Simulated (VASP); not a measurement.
Level of theory: PBE GGA, VASP's PBE PAW potentials (set 64) (plane waves; VASP).

A VASP calculation is set up with these files.

### KPOINTS
```
Automatic
0
gamma
  5 3 1
```

**INCAR**
```
SYSTEM = BaS(110) slab
PREC = Normal
ENCUT = 400
EDIFF = 1E-6
NELM = 100
ALGO = Normal
LREAL = .FALSE.
LASPH = .TRUE.
ISMEAR = 0
SIGMA = 0.05
GGA = PE
LMAXMIX = 4
LWAVE = .FALSE.
LCHARG = .FALSE.
NELMIN = 4
LDIPOL = .TRUE.
IDIPOL = 3
DIPOL = 0.5 0.5 0.5
LVHAR = .TRUE.
LORBIT = 11
```

### POSCAR
```
BaS(110) slab
1
    4.5650117819     0.0000000000     0.0000000000
    0.0000000000     6.4559020484     0.0000000000
    0.0000000000     0.0000000000    24.2847242182
Ba S
4 4
Direct
  0.0000000000   0.0000000000   0.3647822867
  0.5000000000   0.5000000000   0.4484407236
  0.0000000000   0.0000000000   0.5515592764
  0.5000000000   0.5000000000   0.6352177133
  0.5000000000   0.0000000000   0.4471933570
  0.0000000000   0.5000000000   0.3649872261
  0.5000000000   0.0000000000   0.6350127739
  0.0000000000   0.5000000000   0.5528066430
```

POTCAR, in this order: Ba_sv S (PBE.64 set). Program: vasp_std. Read from the step before: WAVECAR.

The run wrote:

### OSZICAR
```
       N       E                     dE             d eps       ncg     rms          rms(c)
DAV:   1    -0.384732037669E+02   -0.38473E+02   -0.34478E-04   528   0.590E-02    0.275E-02
DAV:   2    -0.384731770433E+02    0.26724E-04   -0.10028E-04   518   0.369E-02    0.168E-02
DAV:   3    -0.384731754905E+02    0.15528E-05   -0.27575E-05   504   0.142E-02    0.922E-03
DAV:   4    -0.384731754587E+02    0.31759E-07   -0.11370E-06   330   0.431E-03
   1 F= -.38473175E+02 E0= -.38473175E+02  d E =-.120089E-18
```

OUTCAR:
```
------------------------ aborting loop because EDIFF is reached ----------------------------------------
  FORCE on cell =-STRESS in cart. coord.  units (eV):
  Direction    XX          YY          ZZ          XY          YZ          ZX
  --------------------------------------------------------------------------------------
  Total        2.9999670     -4.8835259     -0.0002153      0.0000000      0.0000000      0.0000000
  in kB        6.7157582    -10.9323132     -0.0004819      0.0000000      0.0000000      0.0000000
  external PRESSURE =      -1.4056789 kB  Pullay stress =       0.0000000 kB
  volume of cell :      715.70
      direct lattice vectors                 reciprocal lattice vectors
     4.565011782  0.000000000  0.000000000     0.219057485  0.000000000  0.000000000
     0.000000000  6.455902048  0.000000000     0.000000000  0.154897022  0.000000000
     0.000000000  0.000000000 24.284724218     0.000000000  0.000000000  0.041178149
 POSITION                                       TOTAL-FORCE (eV/Angst)
 -----------------------------------------------------------------------------------
      0.00000      0.00000      8.85864         0.000000      0.000000     -0.014938
      2.28251      3.22795     10.89026         0.000000      0.000000      0.025274
      0.00000      0.00000     13.39446         0.000000      0.000000     -0.025274
      2.28251      3.22795     15.42609         0.000000      0.000000      0.014938
      2.28251      0.00000     10.85997         0.000000      0.000000      0.019213
      0.00000      3.22795      8.86361         0.000000      0.000000     -0.010307
      2.28251      0.00000     15.42111         0.000000      0.000000      0.010307
      0.00000      3.22795     13.42476         0.000000      0.000000     -0.019213
 -----------------------------------------------------------------------------------
    total drift:                               -0.000000      0.000000      0.000000
  FREE ENERGIE OF THE ION-ELECTRON SYSTEM (eV)
  ---------------------------------------------------
  free  energy   TOTEN  =       -38.4731754587 eV

  energy  without entropy=      -38.4731754587  energy(sigma->0) =      -38.47317546

 total charge

# of ion       s       p       d       tot
------------------------------------------
    1        2.012   5.593   0.295   7.900
    2        2.012   5.613   0.288   7.913
    3        2.012   5.613   0.288   7.913
    4        2.012   5.593   0.295   7.900
    5        1.322   2.422   0.000   3.744
    6        1.325   2.392   0.000   3.717
    7        1.325   2.392   0.000   3.717
    8        1.322   2.422   0.000   3.744
--------------------------------------------------
tot         13.341  32.041   1.166  46.548
```
(Selected blocks of OUTCAR.)

The cell is a thin slab with vacuum, built from BaS (rock salt): (110) face.
